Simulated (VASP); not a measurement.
# A VASP study of Gd (Gadolinium) (LDA + U): structure first, properties next, part 3 of 12

What structure does Gd (Gadolinium) take at this level, and what are its properties? The start is a cell from a database of measured crystal structures.

VASP 6.6.1, plane waves and PAW; the level of theory is named at each step.

Still holding for the runs below: The k-mesh is coarse for a metal.

So far, moment of the cell, from the last line of the log (μB): step 2 (magnetic order: ferromagnetic) 15.5.

## Step 4: Magnetic order: antiferromagnetic, q = (0, 0, 1/2)

Level of this step: LDA, DFT+U (Gd f 5 eV), spin-polarised from an antiferromagnetic start; plane waves and PAW (Gd) (VASP).

System of this step: Gd (Gadolinium). Symmetry: P6_3/mmc, No. 194, hexagonal system. The conventional cell has a = 3.636 Å, b = 3.636 Å, c = 5.783 Å, α = 90.00°, β = 90.00°, γ = 120.00°. Nearest to Gd lie 12 Gd at 3.57 to 3.64 Å.

Next, a pattern with opposite moments, which needs a doubled cell; q is given in the reciprocal vectors of the primitive cell.

The input, INCAR:

```
SYSTEM = Gd
PREC = Accurate
ENCUT = 450
EDIFF = 1E-06
NELM = 150
ISMEAR = 1
SIGMA = 0.2
LREAL = .FALSE.
ALGO = Normal
GGA = CA
NBANDS = 46
ISPIN = 2
MAGMOM = 7 -7 7 -7
LDAU = .TRUE.
LDAUTYPE = 2
LDAUL = 3
LDAUU = 5
LDAUJ = 0
LDAUPRINT = 1
LASPH = .TRUE.
LMAXMIX = 6
AMIX = 0.2
BMIX = 1E-04
AMIX_MAG = 0.8
BMIX_MAG = 1E-04
LORBIT = 11
LWAVE = .FALSE.
LCHARG = .FALSE.
KPAR = 4
ISIF = 2
```

The input, POSCAR:

```
Gd
1.0
    3.6360000000      0.0000000000      0.0000000000
   -1.8180000000      3.1488683682      0.0000000000
    0.0000000000      0.0000000000     11.5652000000
Gd
4
Direct
    0.3333333333      0.6666666667      0.1250000000
    0.3333333333      0.6666666667      0.6250000000
    0.6666666667      0.3333333333      0.3750000000
    0.6666666667      0.3333333333      0.8750000000
```

The input, KPOINTS:

```
Automatic mesh
0
Gamma
7 7 2
0 0 0
```

PAW data sets: Gd (PBE family, release 64).

Run with:

```
$ mpirun -np 4 vasp_std
```

The log of the run:

```text
[banner, memory and clock lines left out]
running    4 mpi-ranks, on    1 nodes
 distrk:  each k-point on    1 cores,    4 groups
 distr:  one band on    1 cores,    1 groups

 POSCAR found type information on POSCAR Gd
 POSCAR found :  1 types and       4 ions
 [... a notice as in an earlier step ...]

 LDA part: xc-table for (Slater(with rela. corr.)+CA(PZ))
 , standard interpolation
 POSCAR, INCAR and KPOINTS ok, starting setup
 FFT: planning ... GRIDC
 FFT: planning ... GRID_SOFT
 FFT: planning ... GRID
 WAVECAR not read
 entering main loop
       N       E                     dE             d eps       ncg     rms          rms(c)
DAV:   1     0.839075292462E+03    0.83908E+03   -0.18101E+04  3632   0.661E+03
DAV:   2     0.324085631886E+03   -0.51499E+03   -0.45396E+03  4584   0.824E+02
DAV:   3     0.490434933211E+02   -0.27504E+03   -0.26942E+03  5038   0.491E+02
DAV:   4    -0.870932836611E+01   -0.57753E+02   -0.56905E+02  5658   0.218E+02
DAV:   5    -0.199048586458E+02   -0.11196E+02   -0.11049E+02  5858   0.109E+02    0.274E+02
DAV:   6    -0.402799803235E+02   -0.20375E+02   -0.33523E+01  5192   0.126E+02    0.232E+02
DAV:   7    -0.430739433147E+02   -0.27940E+01   -0.25695E+01  5840   0.492E+01    0.119E+02
DAV:   8    -0.438112253575E+02   -0.73728E+00   -0.13809E+01  5760   0.340E+01    0.383E+01
DAV:   9    -0.448186504670E+02   -0.10074E+01   -0.50318E+00  5520   0.246E+01    0.286E+01
DAV:  10    -0.450222353775E+02   -0.20358E+00   -0.23222E+00  5840   0.124E+01    0.364E+01
DAV:  11    -0.451223033693E+02   -0.10007E+00   -0.72201E-01  5624   0.671E+00    0.158E+01
DAV:  12    -0.451571631065E+02   -0.34860E-01   -0.36731E-01  5824   0.612E+00    0.123E+01
DAV:  13    -0.451664420940E+02   -0.92790E-02   -0.11328E-01  5648   0.288E+00    0.137E+01
DAV:  14    -0.451710257294E+02   -0.45836E-02   -0.48397E-02  5808   0.207E+00    0.137E+01
DAV:  15    -0.451733284651E+02   -0.23027E-02   -0.18858E-02  5656   0.108E+00    0.173E+01
DAV:  16    -0.451733086611E+02    0.19804E-04   -0.10859E-02  5792   0.119E+00    0.113E+01
DAV:  17    -0.451731083444E+02    0.20032E-03   -0.54140E-03  5664   0.695E-01    0.350E+00
DAV:  18    -0.451733087541E+02   -0.20041E-03   -0.29064E-03  5752   0.473E-01    0.843E-01
DAV:  19    -0.451734391280E+02   -0.13037E-03   -0.13406E-03  5672   0.319E-01    0.165E+00
DAV:  20    -0.451735137662E+02   -0.74638E-04   -0.80228E-04  5800   0.265E-01    0.162E+00
DAV:  21    -0.451735499282E+02   -0.36162E-04   -0.42836E-04  5680   0.168E-01    0.951E-01
DAV:  22    -0.451735730189E+02   -0.23091E-04   -0.28859E-04  5832   0.153E-01    0.220E-02
DAV:  23    -0.451735884587E+02   -0.15440E-04   -0.15425E-04  5616   0.868E-02    0.339E-02
DAV:  24    -0.451735984765E+02   -0.10018E-04   -0.10039E-04  5400   0.821E-02    0.108E-01
DAV:  25    -0.451736042029E+02   -0.57264E-05   -0.57487E-05  4784   0.523E-02    0.976E-02
DAV:  26    -0.451736080209E+02   -0.38180E-05   -0.38572E-05  4168   0.516E-02    0.592E-02
DAV:  27    -0.451736102977E+02   -0.22768E-05   -0.22933E-05  3288   0.340E-02    0.268E-03
DAV:  28    -0.451736117866E+02   -0.14890E-05   -0.14888E-05  3056   0.332E-02    0.548E-03
DAV:  29    -0.451736127667E+02   -0.98011E-06   -0.98211E-06  2992   0.252E-02
   1 F= -.45173613E+02 E0= -.45167781E+02  d E =-.174939E-01  mag=    -0.0000
```

The job ended after 71 s (4 MPI ranks of Intel Xeon 6975P-C (Granite Rapids), shared host; peak memory 1.2 GiB).

Parts of OUTCAR (step 4):

```text
  LATTYP: Found a hexagonal cell.
 ALAT       =     3.6360000000
 C/A-ratio  =     3.1807480748

 Found     16 irreducible k-points:

   k-points           NKPTS =     16   k-points in BZ     NKDIM =     16   number of bands    NBANDS=     46

   dimension x,y,z NGX =    28 NGY =   28 NGZ =   80
   dimension x,y,z NGXF=    56 NGYF=   56 NGZF=  160

   ENCUT  =  450.0 eV  33.07 Ry    5.75 a.u.   6.29  6.29 20.00*2*pi/ulx,y,z

   NELECT =      72.0000    total number of electrons

atom =   1  type =  1  l = 3

 onsite density matrix

spin component  1

  0.9899 -0.0000  0.0000  0.0000 -0.0000  0.0000  0.0000
 -0.0000  0.9895 -0.0000 -0.0000  0.0001  0.0000  0.0000
  0.0000 -0.0000  0.9892  0.0000 -0.0000  0.0001  0.0000
  0.0000 -0.0000  0.0000  0.9896  0.0000  0.0000 -0.0000
 -0.0000  0.0001 -0.0000  0.0000  0.9892  0.0000  0.0000
  0.0000  0.0000  0.0001  0.0000  0.0000  0.9895  0.0000
  0.0000  0.0000  0.0000 -0.0000  0.0000  0.0000  0.9891

spin component  2

  0.0015  0.0000  0.0000 -0.0003  0.0000 -0.0000 -0.0000
  0.0000  0.0019  0.0000 -0.0000 -0.0002 -0.0000 -0.0000
  0.0000  0.0000  0.0009 -0.0000  0.0000 -0.0002  0.0000
 -0.0003 -0.0000 -0.0000  0.0023 -0.0000  0.0000  0.0000
  0.0000 -0.0002  0.0000 -0.0000  0.0009 -0.0000  0.0000
 -0.0000 -0.0000 -0.0002  0.0000 -0.0000  0.0019 -0.0000
 -0.0000 -0.0000  0.0000  0.0000  0.0000 -0.0000  0.0007

 occupancies and eigenvectors

  o =  0.0007  v =  0.0000  0.0000  0.0000  0.0000  0.0000  0.0000  0.0000 -0.0000  0.0000  0.0000 -0.0000  0.0000  0.0000 -1.0000      0.0000  0.0000  0.0000  0.0000  0.0000  0.0000  0.0000  0.0000  0.0000  0.0000  0.0000  0.0000  0.0000  0.0000
  o =  0.0009  v =  0.0000  0.0000  0.0000  0.0000  0.0000  0.0000  0.0000  0.0000  0.1666 -0.0004  0.0000  0.9860 -0.0001  0.0000      0.0000  0.0000  0.0000  0.0000  0.0000  0.0000  0.0000  0.0000  0.0000  0.0000  0.0000  0.0000  0.0000  0.0000
  o =  0.0009  v =  0.0000  0.0000  0.0000  0.0000  0.0000  0.0000  0.0000 -0.0000  0.0001  0.9860 -0.0000  0.0004  0.1666  0.0000      0.0000  0.0000  0.0000  0.0000  0.0000  0.0000  0.0000  0.0000  0.0000  0.0000  0.0000  0.0000  0.0000  0.0000
  o =  0.0014  v =  0.0000  0.0000  0.0000  0.0000  0.0000  0.0000  0.0000  0.9562  0.0000  0.0000  0.2926  0.0000 -0.0000 -0.0000      0.0000  0.0000  0.0000  0.0000  0.0000  0.0000  0.0000  0.0000  0.0000  0.0000  0.0000  0.0000  0.0000  0.0000
  o =  0.0019  v =  0.0000  0.0000  0.0000  0.0000  0.0000  0.0000  0.0000  0.0000  0.9860 -0.0002 -0.0000 -0.1666  0.0014 -0.0000      0.0000  0.0000  0.0000  0.0000  0.0000  0.0000  0.0000  0.0000  0.0000  0.0000  0.0000  0.0000  0.0000  0.0000
  o =  0.0019  v =  0.0000  0.0000  0.0000  0.0000  0.0000  0.0000  0.0000 -0.0000  0.0014  0.1666  0.0000 -0.0002 -0.9860 -0.0000      0.0000  0.0000  0.0000  0.0000  0.0000  0.0000  0.0000  0.0000  0.0000  0.0000  0.0000  0.0000  0.0000  0.0000
  o =  0.0024  v =  0.0000  0.0000  0.0000  0.0000  0.0000  0.0000  0.0000 -0.2926 -0.0000 -0.0000  0.9562 -0.0000  0.0000  0.0000      0.0000  0.0000  0.0000  0.0000  0.0000  0.0000  0.0000  0.0000  0.0000  0.0000  0.0000  0.0000  0.0000  0.0000
  o =  0.9891  v =  0.0000 -0.0000  0.0000  0.0000  0.0000  0.0000 -1.0000  0.0000  0.0000  0.0000  0.0000  0.0000  0.0000  0.0000      0.0000  0.0000  0.0000  0.0000  0.0000  0.0000  0.0000  0.0000  0.0000  0.0000  0.0000  0.0000  0.0000  0.0000
  o =  0.9892  v =  0.0000 -0.1760  0.0000 -0.0000  0.9844 -0.0000  0.0000  0.0000  0.0000  0.0000  0.0000  0.0000  0.0000  0.0000      0.0000  0.0000  0.0000  0.0000  0.0000  0.0000  0.0000  0.0000  0.0000  0.0000  0.0000  0.0000  0.0000  0.0000
  o =  0.9892  v = -0.0000  0.0000  0.9844  0.0000 -0.0000 -0.1760  0.0000  0.0000  0.0000  0.0000  0.0000  0.0000  0.0000  0.0000      0.0000  0.0000  0.0000  0.0000  0.0000  0.0000  0.0000  0.0000  0.0000  0.0000  0.0000  0.0000  0.0000  0.0000
  o =  0.9895  v = -0.0000 -0.9844 -0.0001  0.0000 -0.1760 -0.0003 -0.0000  0.0000  0.0000  0.0000  0.0000  0.0000  0.0000  0.0000      0.0000  0.0000  0.0000  0.0000  0.0000  0.0000  0.0000  0.0000  0.0000  0.0000  0.0000  0.0000  0.0000  0.0000
  o =  0.9895  v = -0.0000  0.0003 -0.1760  0.0000  0.0001 -0.9844  0.0000  0.0000  0.0000  0.0000  0.0000  0.0000  0.0000  0.0000      0.0000  0.0000  0.0000  0.0000  0.0000  0.0000  0.0000  0.0000  0.0000  0.0000  0.0000  0.0000  0.0000  0.0000
  o =  0.9896  v =  0.1144  0.0000 -0.0000 -0.9934  0.0000 -0.0000 -0.0000  0.0000  0.0000  0.0000  0.0000  0.0000  0.0000  0.0000      0.0000  0.0000  0.0000  0.0000  0.0000  0.0000  0.0000  0.0000  0.0000  0.0000  0.0000  0.0000  0.0000  0.0000
  o =  0.9900  v = -0.9934  0.0000 -0.0000 -0.1144  0.0000 -0.0000 -0.0000  0.0000  0.0000  0.0000  0.0000  0.0000  0.0000  0.0000      0.0000  0.0000  0.0000  0.0000  0.0000  0.0000  0.0000  0.0000  0.0000  0.0000  0.0000  0.0000  0.0000  0.0000

atom =   2  type =  1  l = 3

 onsite density matrix

spin component  1

  0.0015  0.0000  0.0000 -0.0003 -0.0000 -0.0000 -0.0000
  0.0000  0.0019  0.0000 -0.0000 -0.0002 -0.0000 -0.0000
  0.0000  0.0000  0.0009 -0.0000  0.0000 -0.0002  0.0000
 -0.0003 -0.0000 -0.0000  0.0023 -0.0000  0.0000  0.0000
 -0.0000 -0.0002  0.0000 -0.0000  0.0009 -0.0000  0.0000
 -0.0000 -0.0000 -0.0002  0.0000 -0.0000  0.0019 -0.0000
 -0.0000 -0.0000  0.0000  0.0000  0.0000 -0.0000  0.0007

spin component  2

[...]
o =  0.0024  v = -0.2926 -0.0000 -0.0000  0.9562  0.0000  0.0000  0.0000  0.0000  0.0000  0.0000  0.0000  0.0000  0.0000  0.0000      0.0000  0.0000  0.0000  0.0000  0.0000  0.0000  0.0000  0.0000  0.0000  0.0000  0.0000  0.0000  0.0000  0.0000
  o =  0.9891  v =  0.0000  0.0000  0.0000  0.0000  0.0000  0.0000  0.0000  0.0000  0.0000 -0.0000 -0.0000 -0.0000  0.0000  1.0000      0.0000  0.0000  0.0000  0.0000  0.0000  0.0000  0.0000  0.0000  0.0000  0.0000  0.0000  0.0000  0.0000  0.0000
  o =  0.9892  v =  0.0000  0.0000  0.0000  0.0000  0.0000  0.0000  0.0000  0.0000 -0.1760  0.0000  0.0000  0.9844 -0.0000  0.0000      0.0000  0.0000  0.0000  0.0000  0.0000  0.0000  0.0000  0.0000  0.0000  0.0000  0.0000  0.0000  0.0000  0.0000
  o =  0.9892  v =  0.0000  0.0000  0.0000  0.0000  0.0000  0.0000  0.0000 -0.0000  0.0000  0.9844  0.0000 -0.0000 -0.1760  0.0000      0.0000  0.0000  0.0000  0.0000  0.0000  0.0000  0.0000  0.0000  0.0000  0.0000  0.0000  0.0000  0.0000  0.0000
  o =  0.9895  v =  0.0000  0.0000  0.0000  0.0000  0.0000  0.0000  0.0000 -0.0000  0.9844 -0.0000  0.0000  0.1760 -0.0001  0.0000      0.0000  0.0000  0.0000  0.0000  0.0000  0.0000  0.0000  0.0000  0.0000  0.0000  0.0000  0.0000  0.0000  0.0000
  o =  0.9895  v =  0.0000  0.0000  0.0000  0.0000  0.0000  0.0000  0.0000  0.0000  0.0001  0.1760 -0.0000  0.0000  0.9844  0.0000      0.0000  0.0000  0.0000  0.0000  0.0000  0.0000  0.0000  0.0000  0.0000  0.0000  0.0000  0.0000  0.0000  0.0000
  o =  0.9896  v =  0.0000  0.0000  0.0000  0.0000  0.0000  0.0000  0.0000 -0.1144  0.0000  0.0000  0.9934  0.0000  0.0000  0.0000      0.0000  0.0000  0.0000  0.0000  0.0000  0.0000  0.0000  0.0000  0.0000  0.0000  0.0000  0.0000  0.0000  0.0000
  o =  0.9900  v =  0.0000  0.0000  0.0000  0.0000  0.0000  0.0000  0.0000 -0.9934 -0.0000 -0.0000 -0.1144  0.0000 -0.0000 -0.0000      0.0000  0.0000  0.0000  0.0000  0.0000  0.0000  0.0000  0.0000  0.0000  0.0000  0.0000  0.0000  0.0000  0.0000

 E-fermi :   2.7628

 spin component 1
 k-point     1 :       0.0000    0.0000    0.0000
  band No.  band energies     occupation
    ...
     30      -4.6987      1.00000
     31      -1.9987      1.00000
     32      -0.4801      1.00000
     33      -0.3596      1.00000
     34       0.7268      1.00000
     35       3.4026     -0.00003
     36       3.5862     -0.00000
     37       3.9147     -0.00000
     38       3.9147     -0.00000
     39       4.0993     -0.00000
    ...

 k-point     2 :       0.1429   -0.0000    0.0000
  band No.  band energies     occupation
    ...
     30      -4.7125      1.00000
     31      -1.5247      1.00000
     32      -0.0583      1.00000
     33       0.0537      1.00000
     34       1.1557      1.00000
     35       3.0982     -0.01957
     36       3.2093     -0.00352
     37       3.3678     -0.00008
     38       3.6207     -0.00000
     39       3.9484     -0.00000
    ...

 k-point     3 :       0.2857    0.0000    0.0000
  band No.  band energies     occupation
    ...
     32       0.6987      1.00000
     33       0.7995      1.00000
     34       1.6752      1.00000
     35       2.4397      1.02235
     36       2.7431      0.58303
     37       2.8733      0.10258
     38       3.0970     -0.01984
     39       3.7107     -0.00000
     40       3.9346     -0.00000
     41       4.2217     -0.00000
    ...

 k-point     4 :       0.4286   -0.0000    0.0000
  band No.  band energies     occupation
    ...
     33       1.1339      1.00000
     34       1.4104      1.00000
     35       1.8480      1.00000
     36       2.6407      0.92467
     37       2.7272      0.64805
     38       3.1787     -0.00613
     39       4.0548     -0.00000
     40       4.1794     -0.00000
     41       4.2260     -0.00000
     42       4.3495     -0.00000
    ...

  Total       -2.9903748     -2.9903748     -3.2388232     -0.0000000      0.0000000     -0.0000000
  in kB      -36.1830092    -36.1830092    -39.1891905     -0.0000000      0.0000000     -0.0000000
  external PRESSURE =     -37.1850697 kB  Pullay stress =       0.0000000 kB

  energy-cutoff  :      450.00
  volume of cell :      132.41
      direct lattice vectors                 reciprocal lattice vectors
     3.636000000  0.000000000  0.000000000     0.275027503  0.158787203  0.000000000
    -1.818000000  3.148868368  0.000000000     0.000000000  0.317574405  0.000000000
     0.000000000  0.000000000 11.565200000     0.000000000  0.000000000  0.086466295

 POSITION                                       TOTAL-FORCE (eV/Angst)
 -----------------------------------------------------------------------------------
     -0.00000      2.09925      1.44565         0.000000      0.000000     -0.001386
     -0.00000      2.09925      7.22825        -0.000000      0.000000     -0.001386
      1.81800      1.04962      4.33695        -0.000000     -0.000000      0.001386
      1.81800      1.04962     10.11955        -0.000000     -0.000000      0.001386
 -----------------------------------------------------------------------------------
    total drift:                                0.000000     -0.000000     -0.000000

  FREE ENERGIE OF THE ION-ELECTRON SYSTEM (eV)
  ---------------------------------------------------
  free  energy   TOTEN  =       -45.1736127667 eV

  energy  without entropy=      -45.1561188827  energy(sigma->0) =      -45.16778147

 total charge
# of ion       s       p       d       f       tot
--------------------------------------------------
    1        2.074   5.532   0.613   6.931  15.149
    2        2.074   5.532   0.613   6.931  15.149
    3        2.074   5.532   0.613   6.931  15.149
    4        2.074   5.532   0.613   6.931  15.149
--------------------------------------------------
tot          8.294  22.128   2.453  27.723  60.597

 magnetization (x)
# of ion       s       p       d       f       tot
--------------------------------------------------
    1        0.006  -0.042   0.204   6.911   7.079
    2       -0.006   0.042  -0.204  -6.911  -7.079
    3        0.006  -0.042   0.204   6.911   7.079
    4       -0.006   0.042  -0.204  -6.911  -7.079
--------------------------------------------------
tot          0.000   0.000   0.000   0.000   0.000

[... 2 parts as in an earlier step ...]

[... 6 further parts left out ...]
```

At this level the cell is under a tension of 3.7 GPa, so at these settings it is away from equilibrium.

This step gave:

| Item | Value |
| --- | --- |
| SCF cycles | 29 |
| electrons | 72 |
| bands | 46 |
| irreducible k-points | 16 |
| symmetry operations | 12 |
| free energy (TOTEN) | -45.17 eV |
| energy at zero smearing | -45.17 eV |
| Fermi energy | 2.763 eV |
| pressure | -3.719 GPa |

Spin moment in the PAW sphere by atom:

```
atom  spin moment in the PAW sphere (μB)
 Gd1                                7.08
 Gd2                               -7.08
 Gd3                                7.08
 Gd4                               -7.08
```

The energy lies +28.9 meV an atom from the first pattern. The run ends antiferromagnetic with a largest moment of 7.08 μB, and the mesh shows no gap.

[end of part 3 of 12]

[Lines on the potential files, build, host, timing and source positions are cut from VASP's logs without a mark.]

[Logs are printed without paths, hosts, clocks, repeated set-up lines and the standing remarks that a program may print on its own settings, such as how far it seeks lower states.]

[Hosts, paths, dates, database ids (printed as entryN), source tags and the programs' standing remarks are cut or masked in the printed files.]

[A measured line is paired with the nearest computed mode of its activity, which favours agreement.]

[In band tables of VASP the shares of atoms and orbitals are scaled to a sum of 1 inside the atoms' spheres.]
